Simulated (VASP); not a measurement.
OSZICAR of a VASP run on NbN (rock salt):

### OSZICAR
```
       N       E                     dE             d eps       ncg     rms          rms(c)
DAV:   1     0.140561900215E+03    0.14056E+03   -0.10603E+04  3770   0.149E+03
DAV:   2    -0.454048927570E+02   -0.18597E+03   -0.18011E+03  4470   0.514E+02
DAV:   3    -0.554367067501E+02   -0.10032E+02   -0.97578E+01  5351   0.101E+02
DAV:   4    -0.561155470958E+02   -0.67884E+00   -0.67589E+00  5834   0.255E+01
DAV:   5    -0.561392369369E+02   -0.23690E-01   -0.23549E-01  5518   0.364E+00    0.146E+01
DAV:   6    -0.434927985903E+02    0.12646E+02   -0.16694E+01  6269   0.527E+01    0.350E+00
DAV:   7    -0.448194587921E+02   -0.13267E+01   -0.13780E+00  4881   0.158E+01    0.197E+00
DAV:   8    -0.446749789419E+02    0.14448E+00   -0.47831E-01  5125   0.910E+00    0.104E+00
DAV:   9    -0.447497537268E+02   -0.74775E-01   -0.19462E-01  4758   0.472E+00    0.429E-01
DAV:  10    -0.447627609188E+02   -0.13007E-01   -0.65434E-02  4070   0.296E+00    0.715E-02
DAV:  11    -0.447797009228E+02   -0.16940E-01   -0.15822E-02  3850   0.170E+00    0.517E-02
DAV:  12    -0.447800528241E+02   -0.35190E-03   -0.90652E-04  5190   0.358E-01    0.158E-02
DAV:  13    -0.447798095858E+02    0.24324E-03   -0.31858E-04  4393   0.257E-01    0.159E-02
DAV:  14    -0.447800052837E+02   -0.19570E-03   -0.15572E-04  4934   0.187E-01    0.140E-02
DAV:  15    -0.447798917478E+02    0.11354E-03   -0.49643E-05  4600   0.105E-01    0.303E-03
DAV:  16    -0.447799219695E+02   -0.30222E-04   -0.54667E-06  4428   0.329E-02    0.128E-03
DAV:  17    -0.447799084966E+02    0.13473E-04   -0.27201E-06  3900   0.235E-02    0.851E-04
DAV:  18    -0.447799100290E+02   -0.15324E-05   -0.37986E-07  5244   0.713E-03    0.722E-04
DAV:  19    -0.447799097979E+02    0.23118E-06   -0.12609E-08  2080   0.135E-03    0.742E-04
DAV:  20    -0.447799098773E+02   -0.79430E-07   -0.37164E-09  2030   0.745E-04
   1 F= -.44779910E+02 E0= -.44779910E+02  d E =0.000000E+00
       N       E                     dE             ncg
```

Q: Which electronic solver shows in the log?

A: It is blocked Davidson (ALGO = Normal, or the opening steps of other solvers). The INCAR had ALGO = Normal.

Q: Can the final energy be trusted as converged?

A: Self-consistency was reached. It stopped with EDIFF = 1E-7, NELM = 100 (SCAN meta-GGA, plane waves, VASP's PBE PAW potentials (set 64)).

The compound is NbN in the rock salt structure, the cubic δ form, which competes with hexagonal ones. It was relaxed first.
